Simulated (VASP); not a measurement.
All values below come from rev-vdW-DF2, VASP's PBE PAW potentials (set 64) (plane waves; VASP 6.6.1).

A VASP calculation is set up with these files.

### KPOINTS
```
Automatic mesh
0
Gamma
9 9 9
0 0 0
```

### POSCAR
```
Yb
1.0
  0.0000000000   2.6810285578   2.6810285578
  2.6810285578   0.0000000000   2.6810285578
  2.6810285578   2.6810285578   0.0000000000
Yb
1
direct
  0.0000000000   0.0000000000   0.0000000000
```

### INCAR
```
SYSTEM = Yb
PREC = Accurate; ENCUT = 520; LREAL = .FALSE.
LASPH = .TRUE.
EDIFF = 1E-7; NELM = 100; ALGO = Normal
LMAXMIX = 6
ISMEAR = 0; SIGMA = 0.05
GGA = MK; LUSE_VDW = .TRUE.; AGGAC = 0.0
PARAM1 = 0.1234568; PARAM2 = 0.7114; ZAB_VDW = -1.8867
ISIF = 2
LWAVE = .FALSE.; LCHARG = .FALSE.
```

POTCAR, in this order: Yb_2 (PBE.64 set). Program: vasp_std.

The run wrote:

OSZICAR:
```
       N       E                     dE             d eps       ncg     rms          rms(c)
DAV:   1     0.507521365475E+01    0.50752E+01   -0.44574E+03   584   0.867E+02
DAV:   2     0.744238614794E+00   -0.43310E+01   -0.42823E+01   648   0.512E+01
DAV:   3     0.713072466223E+00   -0.31166E-01   -0.31166E-01   784   0.506E+00
DAV:   4     0.712949131726E+00   -0.12333E-03   -0.12333E-03   792   0.266E-01
DAV:   5     0.712949103448E+00   -0.28278E-07   -0.28050E-07   744   0.458E-03    0.786E+00
DAV:   6     0.703338360457E+00   -0.96107E-02   -0.11408E-03   696   0.270E-01    0.472E+00
DAV:   7     0.697797103794E+00   -0.55413E-02   -0.27593E-03   656   0.442E-01    0.489E-02
DAV:   8     0.697745187748E+00   -0.51916E-04   -0.64225E-05   568   0.694E-02    0.131E-02
DAV:   9     0.697736449086E+00   -0.87387E-05   -0.11991E-05   656   0.282E-02    0.317E-03
DAV:  10     0.697736854168E+00    0.40508E-06   -0.20895E-06   576   0.117E-02    0.286E-03
DAV:  11     0.697736835675E+00   -0.18494E-07   -0.67526E-08   624   0.241E-03
   1 F= 0.69773684E+00 E0= 0.69774111E+00  d E =-.854906E-05
```

### OUTCAR
```
------------------------ aborting loop because EDIFF is reached ----------------------------------------
  FORCE on cell =-STRESS in cart. coord.  units (eV):
  Direction    XX          YY          ZZ          XY          YZ          ZX
  --------------------------------------------------------------------------------------
  Total       -0.0787948     -0.0787948     -0.0787948     -0.0000000     -0.0000000     -0.0000000
  in kB       -3.2754714     -3.2754714     -3.2754714     -0.0000000     -0.0000000     -0.0000000
  external PRESSURE =      -3.2754714 kB  Pullay stress =       0.0000000 kB
  volume of cell :       38.54
      direct lattice vectors                 reciprocal lattice vectors
     0.000000000  2.681028558  2.681028558    -0.186495589  0.186495589  0.186495589
     2.681028558  0.000000000  2.681028558     0.186495589 -0.186495589  0.186495589
     2.681028558  2.681028558  0.000000000     0.186495589  0.186495589 -0.186495589
 POSITION                                       TOTAL-FORCE (eV/Angst)
 -----------------------------------------------------------------------------------
      0.00000      0.00000      0.00000         0.000000     -0.000000     -0.000000
 -----------------------------------------------------------------------------------
    total drift:                               -0.000000     -0.000000     -0.000000
  FREE ENERGIE OF THE ION-ELECTRON SYSTEM (eV)
  ---------------------------------------------------
  free  energy   TOTEN  =         0.6977368357 eV

  energy  without entropy=        0.6977453847  energy(sigma->0) =        0.69774111
```
(Selected blocks of OUTCAR.)

File OUTCAR:
```
 val. band max:        1.3368307430   @ k =  -0.3333   0.4444   0.2222

 cond. band min:       1.5750782444   @ k =  -0.4444   0.2222   0.0000


 Fermi energy:         1.4532263127

 k-point     1 :       0.0000    0.0000    0.0000
  band No.  band energies     occupation
      1     -21.5840      2.00000
      2     -21.5840      2.00000
      3     -21.5840      2.00000
      4      -3.5315      2.00000
      5       4.4989      0.00000
      6       4.4989      0.00000
      7       4.4989      0.00000
      8       6.5560      0.00000

 k-point     2 :       0.1111    0.0000    0.0000
  band No.  band energies     occupation
      1     -21.6202      2.00000
      2     -21.5888      2.00000
      3     -21.5888      2.00000
      4      -3.2606      2.00000
      5       4.0973      0.00000
      6       4.6206      0.00000
      7       4.6206      0.00000
      8       6.3852      0.00000

 k-point     3 :       0.2222    0.0000    0.0000
  band No.  band energies     occupation
      1     -21.7103      2.00000
      2     -21.6010      2.00000
      3     -21.6010      2.00000
      4      -2.5000      2.00000
      5       3.2869      0.00000
      6       4.7321      0.00000
      7       4.7321      0.00000
      8       6.3560      0.00000

 k-point     4 :       0.3333    0.0000    0.0000
  band No.  band energies     occupation
      1     -21.8103      2.00000
      2     -21.6147      2.00000
      3     -21.6147      2.00000
      4      -1.4225      2.00000
      5       2.4875      0.00000
      6       4.5113      0.00000
      7       4.5113      0.00000
      8       7.0385      0.00000

 k-point     5 :       0.4444    0.0000    0.0000
  band No.  band energies     occupation
      1     -21.8742      2.00000
      2     -21.6237      2.00000
      3     -21.6237      2.00000
      4      -0.4315      2.00000
      5       1.8580      0.00000
      6       4.2968      0.00000
      7       4.2968      0.00000
...
```

The 4f electrons are frozen in the core of the potential, so the filled 4f levels of divalent Yb are missing from the bands. The band edges are taken from the 9×9×9 mesh alone, without spin–orbit coupling, and can miss band crossings between its points. The space between them is no evidence of a real gap: fcc Yb is a metal at ambient pressure.

The crystal is elemental Yb in the fcc structure. This cell is one point of a volume scan, at 1.03 of the reference volume.
